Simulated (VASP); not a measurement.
Data:

```xyz
4
Lattice="3.3358 0.0000 0.0000 -1.6679 2.8889 0.0000 0.0000 0.0000 5.5231" Properties=species:S:1:pos:R:3 pbc="T T T"
B      0.0000     1.9260     2.0687
B      1.6679     0.9630     4.8303
As     0.0000     1.9260     0.0025
As     1.6679     0.9630     2.7640
```

Level of theory: LDA (Ceperley-Alder, Perdew-Zunger) with spin-orbit coupling, VASP's LDA PAW potentials (set 64) (plane waves; VASP). Numerical set-up: 520 eV cut-off, 7×7×4 Γ-centred mesh, Gaussian smearing of 0.050 eV, potentials B As.

Problem. The job: BAs (space group P6_3mc), 4 atoms, LDA+SOC, static run, 520 eV, 7×7×4 Γ-centred mesh, then bands along nine high-symmetry segments of 5 k-points each. Roughly how much core time does it take on a busy server core?

Solution. About 3 core-minutes (one run on a shared machine, a rough figure). It had 32 irreducible k-points on the mesh (the band path comes on top), 24 bands, up to 2944 plane waves (both spinor components counted) and 13 electronic steps.

The structure comes from a computed database's BAs entry (P6_3mc); how it stands against other phases isn't given here. It was relaxed first.
